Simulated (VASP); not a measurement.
Given:

```yaml
crystal:
  lattice:
    - [0.00000, 3.12705, 3.13758]
    - [3.13641, 0.00000, 3.13758]
    - [3.13641, 3.12705, 0.00000]
  atoms:
    - { symbol: K, position: [0.00000, 0.00000, 0.00000] }
    - { symbol: Cl, position: [0.48810, 0.51190, 0.51190] }
```

All values below come from PBE GGA, VASP's PBE PAW potentials (set 64) (plane waves; VASP). Settings: 400 eV cut-off, 7×7×7 Γ-centred mesh, Gaussian smearing of 0.050 eV, potentials K_sv Cl.

What does the run give for the energy per atom (σ→0), pressure, band gap (on the k-mesh) with the smallest direct gap where there is one?

* **band gap (on the k-mesh)**: 5.23 eV
* **smallest direct gap (on the k-mesh)**: 5.23 eV
* **energy per atom (σ→0)**: -3.398 eV/atom
* **pressure**: 1.08 GPa

Total energies compare only between runs with the same potentials, cut-off and functional.

The compound is KCl in the rock salt structure. The cell was not relaxed at this level, atoms are displaced from their ideal sites.
